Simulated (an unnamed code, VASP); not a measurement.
## CsFe2C2 in VASP and in the unnamed code

The input INCAR:

```
SYSTEM = CsFe2C2
ALGO = Normal
EDIFF = 1E-7
ENCUT = 520
GGA = PE
ISIF = 2
ISMEAR = -1
LASPH = .TRUE.
LCHARG = .FALSE.
LREAL = .FALSE.
LWAVE = .FALSE.
NBANDS = 24
NELM = 60
PREC = Accurate
SIGMA = 0.1
```

KPOINTS

```
k-points
0
G
  5 5 5
  0 0 0
```

File POSCAR:

```
CsFe2C2
1.0
    0.0000000000      3.7811800000      0.0000000000
    3.7811800000      0.0000000000      0.0000000000
    1.8905900000      1.8905900000     -6.5580140000
Cs Fe C
1 2 2
Direct
    0.0000000000      0.0000000000      0.0000000000
    0.7500000000      0.2500000000      0.5000000000
    0.2500000000      0.7500000000      0.5000000000
    0.3362000000      0.3362000000      0.3276000000
    0.6638000000      0.6638000000      0.6724000000
```

Input for the unnamed code:

```yaml
crystal:
  lattice:
    - [0.0, 3.78118, 0.0]
    - [3.78118, 0.0, 0.0]
    - [1.89059, 1.89059, -6.558014]
  atoms:
    - { symbol: Cs, position: [0.0, 0.0, 0.0] }
    - { symbol: Fe, position: [0.75, 0.25, 0.5] }
    - { symbol: Fe, position: [0.25, 0.75, 0.5] }
    - { symbol: C, position: [0.3362, 0.3362, 0.3276] }
    - { symbol: C, position: [0.6638, 0.6638, 0.6724] }
  symmetry: { tolerance: 0.0003 }
kpoints:
  mp_grid: { grid: [5, 5, 5], shift: [0, 0, 0] }
magnetization:
  spin_polarized: false
scf:
  occupations: { method: fermi_dirac }
  initial_density: { chi_scale: 0.0 }
  mixing: { algorithm: broyden, beta: 0.9, ndim: 8 }
hamiltonian:
  pseudopotentials: { kind: paw }
  xc: pbe
basis:
  ecutwfc: 420
output:
  forces: true
  stress: true
  eigenvalues: true
  write_density: true
  write_potential: true
  elf: true
  volumetric_format: npy
```

The cell was built by a generator and needn't be a form met in nature.

Alike in both runs: task single point; functional PBE; k mesh 5 × 5 × 5; no spin polarisation.

|  | VASP | unnamed code |
| --- | --- | --- |
| version | VASP 6.6.1 | unnamed code |
| potentials or method | VASP PAW PBE potentials, release 64 (Cs_sv, Fe, C) | PAW plane waves |
| plane-wave cutoff (eV) | 520 | 420 |
| occupations | fermi-dirac, width 0.1 eV | fermi-dirac |
| valence electrons in the cell | 33 | 49 |

|  | VASP | unnamed code | unnamed code less VASP |
| --- | --- | --- | --- |
| gap on the k mesh at the Fermi level (eV) | none | none | - |
| pressure (GPa) | -21.5 | -21.8 | -0.31 |
| largest component of the traceless stress (GPa) | 6.25 | 6.43 | +0.186 |
| rms of the force components (eV/Å) | 1.682 | 1.691 | +0.0095 |

Atom by atom the forces differ by 0.010 eV/Å (rms over components). A gap of «none» marks a metal or a gap that the smearing closes. The two sets of potentials don't hold the same shells in valence.

Caveats: so large a pressure means that the cell lies far from this level's equilibrium, or that cutoff or potentials fall short (VASP); forces of over 1 eV/Å show positions far from the minimum, so gaps and moduli don't describe the material at rest. Spin-orbit coupling is left out, which matters for the levels of Cs. Spin polarisation is off, so any magnetic state and its effect on volume and gap are missing.

Cost of the runs:

|  | VASP | unnamed code |
| --- | --- | --- |
| wall time | not given | 5.9 s |
| run on | 1 core | 1 thread |
| processor | Intel Xeon 6975P-C (Granite Rapids) | Arm Neoverse V2 |
| launch command | `mpirun -np 1 vasp_std > vasp.out` | `dft run input.yaml --threads 1 --pin off --max-ram 2560MiB --backend cpu --events-out ev --progress --plain --runs-dir out` |

Each run was timed once on a shared host, so it is rough. A time includes anything else that the run computed. The unnamed code was a development build.
